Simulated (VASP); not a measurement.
# Si4Ru16O9 (an interface model): core levels with PBE

Si4Ru16O9 (an interface model):

```
Ru Si O
1.0
     5.42000    0.00000    0.00000
    -2.71000    4.69386    0.00000
     0.00000    0.00000   28.19300
Ru Si O
16 4 9
Cartesian
  0.0000 0.0000 7.2748
  -1.2772 2.3918 7.3737
  0.0000 4.6040 7.3737
  1.2772 2.3918 7.3737
  0.0000 1.5913 5.2617
  -1.3319 3.8982 5.2617
  2.7100 1.5646 5.2048
  1.3319 3.8982 5.2617
  0.0000 0.0000 3.0575
  4.0603 2.3442 3.0990
  2.7100 0.0054 3.0990
  1.3597 2.3442 3.0990
  0.0000 1.5335 1.0375
  -1.3820 3.9271 1.0375
  2.7100 1.5646 1.0000
  1.3820 3.9271 1.0375
  0.0000 3.1292 14.6830
  0.0000 3.1292 11.4464
  2.7100 1.5646 14.6692
  2.7100 1.5646 11.4200
  2.7100 1.5646 8.5018
  0.0000 3.1292 13.0632
  2.7100 1.5646 13.0467
  2.7100 0.0017 15.1930
  0.0000 4.6878 10.9254
  4.0635 2.3461 15.1930
  -1.3498 2.3500 10.9254
  1.3565 2.3461 15.1930
  1.3498 2.3500 10.9254
```

The cell was built by a generator and needn't be a form met in nature.

```json
{"Program": "VASP 6.6.1", "Task": "core levels", "Functional": "PBE", "Potentials or basis": "VASP PAW PBE potentials, release 64 (Ru_pv, Si, O)", "Cutoff": "400 eV", "k mesh": "3 × 3 × 1", "Occupations": "gaussian, width 0.1 eV", "Spin": "no spin polarisation", "Dipole correction": "yes", "Further INCAR settings": "ALGO = Normal; EDIFF = 1e-07"}
```

* Largest force: 0.489 eV/Å
* Band gap on the k mesh: none (metal or under the smearing width)

Forces on the atoms (eV/Å):
```
Ru   0.000  0.000 -0.022
Ru   0.181  0.105 -0.141
Ru   0.000 -0.209 -0.141
Ru  -0.181  0.105 -0.141
Ru   0.000 -0.040 -0.117
Ru  -0.035  0.020 -0.117
Ru   0.000  0.000  0.230
Ru   0.035  0.020 -0.117
Ru   0.000  0.000  0.489
Ru   0.053  0.030 -0.013
Ru   0.000 -0.061 -0.013
Ru  -0.053  0.030 -0.013
Ru   0.000  0.403 -0.228
Ru   0.349 -0.201 -0.228
Ru   0.000  0.000  0.288
Ru  -0.349 -0.201 -0.228
Si   0.000  0.000  0.120
Si   0.000  0.000 -0.002
Si   0.000  0.000  0.120
Si   0.000  0.000 -0.022
O    0.000  0.000  0.156
O    0.000  0.000  0.011
O    0.000  0.000  0.007
O    0.000 -0.002  0.014
O    0.000 -0.001  0.026
O    0.002  0.001  0.014
O    0.001  0.000  0.026
O   -0.002  0.001  0.014
O   -0.001  0.000  0.026
```

Levels at points of the mesh, in eV from the Fermi level:
```
           k point  band 145  band 146  band 147  band 148  band 149  band 150  band 151  band 152
(0.00, 0.00, 0.00)      0.44      0.69      0.84      0.84      0.92      0.98      0.98      1.08
```

Core levels (eV, on the scale of the bands):
```
atom                                                                          levels
1 Ru  1s -21927.5, 2s -3147.8, 2p -2818.4, 3s -549.5, 3p -441.3, 3d -267.3, 4s -70.2
2 Ru  1s -21927.9, 2s -3148.3, 2p -2818.8, 3s -550.0, 3p -441.7, 3d -267.7, 4s -70.6
3 Ru  1s -21927.9, 2s -3148.3, 2p -2818.8, 3s -550.0, 3p -441.7, 3d -267.7, 4s -70.6
4 Ru  1s -21927.9, 2s -3148.3, 2p -2818.8, 3s -550.0, 3p -441.7, 3d -267.7, 4s -70.6
5 Ru  1s -21928.1, 2s -3148.5, 2p -2819.0, 3s -550.1, 3p -441.9, 3d -267.9, 4s -70.8
6 Ru  1s -21928.1, 2s -3148.5, 2p -2819.0, 3s -550.1, 3p -441.9, 3d -267.9, 4s -70.8
```

It took 26 min on 1 thread of Intel(R) Xeon(R) 6975P-C (Granite Rapids) (shared host), peak memory 0.64 GiB.

Caveat: the k mesh is coarse (spacing up to 0.45 Å⁻¹), so the values aren't converged.
